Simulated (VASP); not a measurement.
A convergence study with VASP on V (space group Im-3m): a few settings are varied, all else stays as given below, so the limit is that of these other settings.

```
CELL_PARAMETERS angstrom
     -1.50743     1.50743     1.50743
      1.50743    -1.50743     1.50743
      1.50743     1.50743    -1.50743
ATOMIC_POSITIONS crystal
  V  0.00000 0.00000 0.00000
```

Level of theory: PBE GGA, VASP's PBE PAW potentials (set 64) (plane waves; VASP 6.6.1). The last row used: 300 eV cut-off, 18×18×18 Γ-centred mesh, tetrahedra with Blöchl corrections, potentials V_sv.

```csv
setting,E (eV/atom),pressure (GPa),irreducible k-points
6×6×6 mesh,-9.0192,-3.29,16
8×8×8 mesh,(withheld),(withheld),29
10×10×10 mesh,(withheld),(withheld),47
12×12×12 mesh,-8.9956,-3.54,72
15×15×15 mesh,-8.9946,-3.51,120
18×18×18 mesh,-8.9942,-3.50,195
```

Problem. Some entries are withheld; supply them.

Solution. 
- 8×8×8 mesh, E (eV/atom): -9.0059
- 8×8×8 mesh, pressure (GPa): -4.01
- 10×10×10 mesh, E (eV/atom): -8.9995
- 10×10×10 mesh, pressure (GPa): -3.44

Left out are rungs that failed or repeat a setting and relaxations that didn't move; long series are thinned to 24 rows.

The structure is a typed V crystal (space group no. 229). The cell was not relaxed at this level. The run is not spin-polarised, so no magnetic state was tried.
